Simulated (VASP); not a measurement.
# B32N31 (a cell with a defect) in VASP: further runs, part 2 of 2

VASP 6.6.1. Earlier steps stand in the parts before.

## (3) Single point, HSE06, collinear spin

The input, POSCAR:

```
B32N31
1.0
    7.1611229300      0.0000000000      0.0000000000
    0.0000000000      0.0000000000     -7.1611229300
    0.0000000000      7.1611229300      0.0000000000
B N
32 31
Direct
   -0.0017251380      0.0013940087     -0.0016380245
   -0.0007290547      0.2495610862      0.2532587860
    0.2510984180     -0.0022790764      0.2511639272
    0.2531940459      0.2495552058     -0.0006463803
   -0.0038593676     -0.0015407707      0.4999250286
   -0.0029256485      0.2464993457      0.7532173787
    0.2503702032     -0.0015302298      0.7541510820
    0.2344505128      0.2238720297      0.5157893427
   -0.0029799567      0.5033706738     -0.0029022930
   -0.0038742980      0.7513748092      0.2504366004
    0.2343555231      0.5259510712      0.2344248854
    0.2503619818      0.7513767802     -0.0038018770
   -0.0007378074      0.5002121212      0.4971426361
   -0.0017143922      0.7484391764      0.7519899140
    0.2531863314      0.5002449100      0.7510047290
    0.2511236632      0.7520692341      0.4992307495
    0.4998592548     -0.0015376646     -0.0037897114
    0.5156672300      0.2238887457      0.2345534139
    0.7540830754     -0.0015194022      0.2504482641
    0.7531490530      0.2465137771     -0.0028276638
    0.4991518639     -0.0022604107      0.4992088983
    0.4970868880      0.2495878821      0.7509823060
    0.7519472736      0.0013946151      0.7520039443
    0.7509263802      0.2495889447      0.4971356559
    0.4970843967      0.5002163554     -0.0006510738
    0.4991736139      0.7520665854      0.2511913046
    0.7509444324      0.5002379329      0.2532597624
    0.7519346657      0.7484381911     -0.0016288146
    0.5157054156      0.5259418504      0.5157986725
    0.4998506217      0.7513731776      0.7541683291
    0.7531469300      0.5033106021      0.7531977509
    0.7541006304      0.7513650980      0.4999126361
    0.1247314976      0.1214465774      0.3748521289
    0.1304203885      0.3754062871      0.1304905068
    0.3747945776      0.1214241795      0.1247720604
    0.1255956945      0.1257129150      0.8760653751
    0.1303887939      0.3743945516      0.6198992078
    0.3754495987      0.1214952870      0.6255235864
    0.3751190082      0.3749028640      0.8751755122
    0.1247769252      0.6282895479      0.3755139451
    0.1241858641      0.8748329775      0.1242615383
    0.3754438378      0.6282896873      0.1248517364
    0.3751246252      0.8748853668      0.3751903726
    0.1256002429      0.6241068890      0.8743082341
    0.1241878664      0.8749660288      0.6261016964
    0.3748154539      0.6284122799      0.6256437123
    0.3751224905      0.8749191403      0.8751982981
    0.6254766097      0.1214848053      0.3755081411
    0.6198515849      0.3743864609      0.1304523963
    0.8760016053      0.1257176759      0.1256803520
    0.8751150552      0.3749005274      0.3751906642
    0.6246426802      0.1257149005      0.8742992994
    0.6199055016      0.3754397419      0.6199632270
    0.8742373787      0.1257165761      0.6246860188
    0.8751339926      0.3749230605      0.8751983516
    0.6255652970      0.6283890107      0.3748837912
    0.6260460866      0.8749615475      0.1242627359
    0.8742412774      0.6241020312      0.1256870236
    0.8751369999      0.8749176612      0.3751844723
    0.6246398472      0.6241095105      0.8760810435
    0.6260592230      0.8748605704      0.6261172747
    0.8760112154      0.6241064525      0.6246862048
    0.8751177858      0.8748986443      0.8751884578
```

The input, INCAR.step1:

```
SYSTEM = B32N31
ALGO = Normal
EDIFF = 1E-5
ENCUT = 520
GGA = PE
ISIF = 2
ISMEAR = -1
ISPIN = 2
LASPH = .TRUE.
LORBIT = 11
LREAL = Auto
LUSENCCL = .FALSE.
LWAVE = .TRUE.
MAGMOM = 0.01 0 0 0 0 0.01 0 0 0.01 0 0 0 0 0.01 0 0 0 0 0 0.01 0 0 0.01 0 0 0 0 0.01 0 0 0.01 0 0 0.01 0 0 0.01 0 0 0 0.02 0 0 0 0.02 0 0 0 0.01 0 0 0 0.01 0 0 0 0.02 0 0 0 0.02 0 0
NBANDS = 166
NELM = 150
NUPDOWN = 1.0
PREC = Accurate
SIGMA = 0.01
```

The input, INCAR.step2:

```
SYSTEM = B32N31
ALGO = Normal
EDIFF = 1E-7
ENCUT = 520
GGA = PE
HFSCREEN = 0.2079
ISIF = 2
ISMEAR = -1
ISPIN = 2
ISTART = 1
LASPH = .TRUE.
LCHARG = .TRUE.
LELF = .TRUE.
LHFCALC = .TRUE.
LORBIT = 11
LREAL = Auto
LUSENCCL = .FALSE.
LVHAR = .TRUE.
LWAVE = .FALSE.
MAGMOM = 0.01 0 0 0 0 0.01 0 0 0.01 0 0 0 0 0.01 0 0 0 0 0 0.01 0 0 0.01 0 0 0 0 0.01 0 0 0.01 0 0 0.01 0 0 0.01 0 0 0 0.02 0 0 0 0.02 0 0 0 0.01 0 0 0 0.01 0 0 0 0.02 0 0 0 0.02 0 0
NBANDS = 166
NELM = 150
NUPDOWN = 1.0
PREC = Accurate
PRECFOCK = Fast
SIGMA = 0.01
```

The input, KPOINTS:

```
k-points
0
G
  1 1 1
  0 0 0
```

Potentials or basis: VASP PAW PBE potentials, release 64 (B, N).

Launch:

```bash
cat potpaw_PBE.64/B/POTCAR potpaw_PBE.64/N/POTCAR > POTCAR
cp INCAR.step1 INCAR
mpirun -np 1 vasp_gam > vasp.out
cp INCAR.step2 INCAR
mpirun -np 1 vasp_gam > vasp.out
```

OUTCAR:

```text
SYSTEM = B32N31
   EDIFF = 1E-7
   ENCUT = 520
   GGA = PE
   HFSCREEN = 0.2079
   ISIF = 2
   ISMEAR = -1
   ISPIN = 2
   ISTART = 1
   LASPH = .TRUE.
   LHFCALC = .TRUE.
   LORBIT = 11
   LREAL = Auto
   NELM = 150
   NUPDOWN = 1.0
   PREC = Accurate
   PRECFOCK = Fast

 ion  position               nearest neighbor table
   1  0.998  0.001  0.998-  63 1.54  50 1.55  36 1.55  41 1.56
   2  0.999  0.250  0.253-  51 1.54  50 1.55  33 1.55  34 1.57
   3  0.251  0.998  0.251-  43 1.53  33 1.55  35 1.55  41 1.56
   4  0.253  0.250  0.999-  39 1.54  36 1.55  35 1.55  34 1.57
   5  0.996  0.998  0.500-  59 1.53  54 1.55  33 1.56  45 1.56
   6  0.997  0.246  0.753-  54 1.54  36 1.54  55 1.54  37 1.63
   7  0.250  0.998  0.754-  47 1.53  36 1.55  38 1.56  45 1.56
   8  0.234  0.224  0.516-  33 1.47  38 1.47  37 1.51
   9  0.997  0.503  0.997-  58 1.54  44 1.54  55 1.54  34 1.63
  10  0.996  0.751  0.250-  59 1.53  58 1.55  40 1.56  41 1.56
  11  0.234  0.526  0.234-  42 1.47  40 1.47  34 1.51
  12  0.250  0.751  0.996-  47 1.53  44 1.55  42 1.56  41 1.56
  13  0.999  0.500  0.497-  51 1.54  62 1.55  40 1.55  37 1.57
  14  0.998  0.748  0.752-  63 1.54  62 1.55  44 1.55  45 1.56
  15  0.253  0.500  0.751-  39 1.54  44 1.55  46 1.55  37 1.57
[... 656 lines left out ...]
 -----------------------------------------------------------------------------
  energy-cutoff  :      520.00
  volume of cell :      367.23
      direct lattice vectors                 reciprocal lattice vectors
     7.161122930  0.000000000  0.000000000     0.139642904 -0.000000000  0.000000000
     0.000000000  0.000000000 -7.161122930     0.000000000  0.000000000 -0.139642904
     0.000000000  7.161122930  0.000000000    -0.000000000  0.139642904  0.000000000

 POSITION                                       TOTAL-FORCE (eV/Angst)
 -----------------------------------------------------------------------------------
      7.14877      7.14939     -0.00998         0.238329      0.234748      0.031417
      7.15590      1.81362     -1.78714         0.393533     -0.260945     -0.158936
      1.79815      1.79862     -7.14480        -0.220652     -0.221331     -0.065295
      1.81315      7.15649     -1.78710        -0.262215      0.387622     -0.159936
      7.13349      3.58002     -7.15009         0.318656      0.157096     -0.044140
      7.14017      5.39388     -1.76521         0.330905     -0.326217     -0.487743
[... 55 lines left out ...]
      6.27322      4.47345     -4.46930         0.052332      0.039731     -0.121616
      6.26683      6.26733     -6.26526        -0.001018     -0.001588     -0.004031
 -----------------------------------------------------------------------------------
    total drift:                                0.016518      0.018456      0.001283

  FREE ENERGIE OF THE ION-ELECTRON SYSTEM (eV)
  ---------------------------------------------------
  free  energy   TOTEN  =      -630.1142952768 eV

  energy  without entropy=     -630.1142952768  energy(sigma->0) =     -630.11429528

 total charge

# of ion       s       p       d       tot
------------------------------------------
    1        0.685   1.390   0.000   2.075
    2        0.682   1.378   0.000   2.060
    3        0.687   1.396   0.000   2.083
    4        0.682   1.378   0.000   2.060
    5        0.687   1.394   0.000   2.081
    6        0.680   1.363   0.000   2.043
[... 55 lines left out ...]
   62        1.220   2.812   0.000   4.032
   63        1.222   2.817   0.000   4.039
--------------------------------------------------
tot         59.981 131.242   0.000 191.224

 magnetization (x)

# of ion       s       p       d       tot
------------------------------------------
    1        0.000   0.008   0.000   0.008
    2        0.000   0.007   0.000   0.007
    3        0.000   0.007   0.000   0.007
    4        0.000   0.007   0.000   0.007
    5        0.000   0.007   0.000   0.007
    6        0.000   0.011   0.000   0.011
[... 55 lines left out ...]
   62        0.002  -0.004   0.000  -0.002
   63       -0.000  -0.005   0.000  -0.005
--------------------------------------------------
tot          0.140   0.134   0.000   0.273
```

OSZICAR.step1:

```text
N       E                     dE             d eps       ncg     rms          rms(c)
DAV:   1     0.209807953231E+04    0.20981E+04   -0.15559E+05   664   0.158E+03
DAV:   2    -0.413012809548E+03   -0.25111E+04   -0.23948E+04   868   0.405E+02
DAV:   3    -0.568888412624E+03   -0.15588E+03   -0.15452E+03   816   0.104E+02
DAV:   4    -0.571435929661E+03   -0.25475E+01   -0.25402E+01   808   0.139E+01
DAV:   5    -0.571479023848E+03   -0.43094E-01   -0.43038E-01   832   0.162E+00    0.388E+01
DAV:   6    -0.541664920857E+03    0.29814E+02   -0.88719E+01   760   0.211E+01    0.187E+01
DAV:   7    -0.539198982769E+03    0.24659E+01   -0.54197E+00   816   0.619E+00    0.110E+01
DAV:   8    -0.538720500391E+03    0.47848E+00   -0.15468E+00   736   0.310E+00    0.133E+00
DAV:   9    -0.538693081339E+03    0.27419E-01   -0.84767E-02   784   0.785E-01    0.641E-01
DAV:  10    -0.538693442626E+03   -0.36129E-03   -0.11183E-02   784   0.255E-01    0.361E-01
DAV:  11    -0.538694283385E+03   -0.84076E-03   -0.20305E-03   768   0.124E-01    0.634E-02
DAV:  12    -0.538694358224E+03   -0.74839E-04   -0.20292E-04   808   0.417E-02    0.387E-02
DAV:  13    -0.538694387359E+03   -0.29135E-04   -0.53614E-05   792   0.221E-02    0.209E-02
DAV:  14    -0.538694397928E+03   -0.10569E-04   -0.65663E-06   480   0.878E-03    0.101E-02
DAV:  15    -0.538694401124E+03   -0.31962E-05   -0.30613E-06   448   0.560E-03
   1 F= -.53869440E+03 E0= -.53869440E+03  d E =-.386300E-11  mag=     1.0001
```

Wall time 18 min (1 × NVIDIA H100 80GB with 1 thread of AMD EPYC 7R13 (Zen 3), shared host); peak memory 1.4 GiB.

What came out:

```
Free energy                                           : -630.1143 eV
Pressure                                              : 7.9 GPa
Largest force                                         : 2.453 eV/Å
Net moment                                            : 1.00 μB per cell
Valence electrons inside the program's atomic spheres : B 2.08, 2.06, 2.04 (each value once); N 4.05, 3.99, 4.03, 4.04, 4.02, 4.06 (each value once)
```

Forces on the atoms (eV/Å):
```
B    0.238  0.235  0.031
B    0.394 -0.261 -0.159
B   -0.221 -0.221 -0.065
B   -0.262  0.388 -0.160
B    0.319  0.157 -0.044
B    0.331 -0.326 -0.488
B   -0.154 -0.318 -0.046
B    0.668 -0.656 -2.267
B    0.338  0.336  0.494
B    0.326 -0.153  0.051
B    0.676  0.676  2.260
B   -0.151  0.324  0.051
B    0.398  0.256  0.151
B    0.237 -0.231 -0.026
B   -0.261 -0.385  0.157
B   -0.225  0.215  0.068
B    0.160  0.317 -0.043
B   -0.648  0.664 -2.267
B   -0.317 -0.156 -0.043
B   -0.327  0.326 -0.486
B    0.219  0.220 -0.069
B    0.255 -0.384 -0.155
B   -0.234 -0.232  0.031
B   -0.387  0.258 -0.154
B    0.255  0.393  0.153
B    0.213 -0.225  0.068
B   -0.388 -0.261  0.157
B   -0.233  0.234 -0.026
B   -0.648 -0.654  2.267
B    0.164 -0.314  0.044
B   -0.326 -0.323  0.485
B   -0.314  0.163  0.043
N   -0.010  0.038 -0.001
N   -0.696 -0.697 -0.394
N    0.035 -0.004 -0.005
N   -0.037  0.055  0.121
N   -0.685  0.686  0.401
N   -0.042  0.017  0.006
N    0.002 -0.001  0.001
N   -0.021 -0.038 -0.013
N   -0.042 -0.043 -0.061
N   -0.038 -0.022 -0.013
N    0.002  0.001 -0.004
N   -0.038 -0.060 -0.123
N   -0.042  0.043  0.056
N    0.037 -0.008  0.014
N   -0.003 -0.004 -0.001
N    0.010 -0.041  0.002
N    0.681 -0.682  0.402
N    0.053 -0.039  0.121
N   -0.003  0.000  0.000
N    0.036 -0.054  0.121
N    0.671  0.672 -0.406
N   -0.056  0.040  0.122
N   -0.006 -0.005  0.002
N   -0.007  0.039  0.011
N    0.042 -0.042  0.055
N   -0.059 -0.041 -0.123
N   -0.005 -0.001 -0.001
N    0.036  0.052 -0.121
N    0.040  0.041 -0.056
N    0.052  0.040 -0.122
N   -0.001 -0.002 -0.004
```

Caveat: the k points lie up to 0.88 Å⁻¹ apart, too coarse for converged energies, forces and pressures; the PAW data sets were made with another functional, which shifts forces and pressure a little; the total moment is fixed, so each spin has its own Fermi level and the state may be an excited one.
